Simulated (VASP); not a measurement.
All values below come from PBE GGA, VASP's PBE PAW potentials (set 64) (plane waves; VASP).

The input files of a VASP run:

File KPOINTS:
```
K-points
0
G
14 14 14
0 0 0
```

### INCAR
```
SYSTEM = Pd
PREC = Accurate
ENCUT = 480
EDIFF = 1E-7
NELM = 100
ALGO = Normal
LREAL = .FALSE.
LASPH = .TRUE.
ISMEAR = 1
SIGMA = 0.1
GGA = PE
LMAXMIX = 4
LWAVE = .FALSE.
LCHARG = .FALSE.
ISIF = 2
```

### POSCAR
```
Pd
1
    0.0000000000     1.9690748081     1.9690748081
    1.9100025639     0.0000000000     1.9690748081
    1.9100025639     1.9690748081     0.0000000000
Pd
1
Direct
  0.0000000000   0.0000000000   0.0000000000
```

POTCAR, in this order: Pd (PBE.64 set). Program: vasp_std.

### Question
What will the output report for the number of irreducible k-points (NKPTS), number of bands (NBANDS), largest plane-wave count, number of space-group operations, FFT grid (NGX, NGY, NGZ)?

### Answer

```yaml
number of irreducible k-points (NKPTS): 244
number of bands (NBANDS): 9
largest_plane_wave_count: 366
number_of_space_group_operations: 16
FFT grid (NGX, NGY, NGZ): 20 × 20 × 20
```

The compound is Pd in the fcc structure. This cell was strained or had an atom moved on purpose.
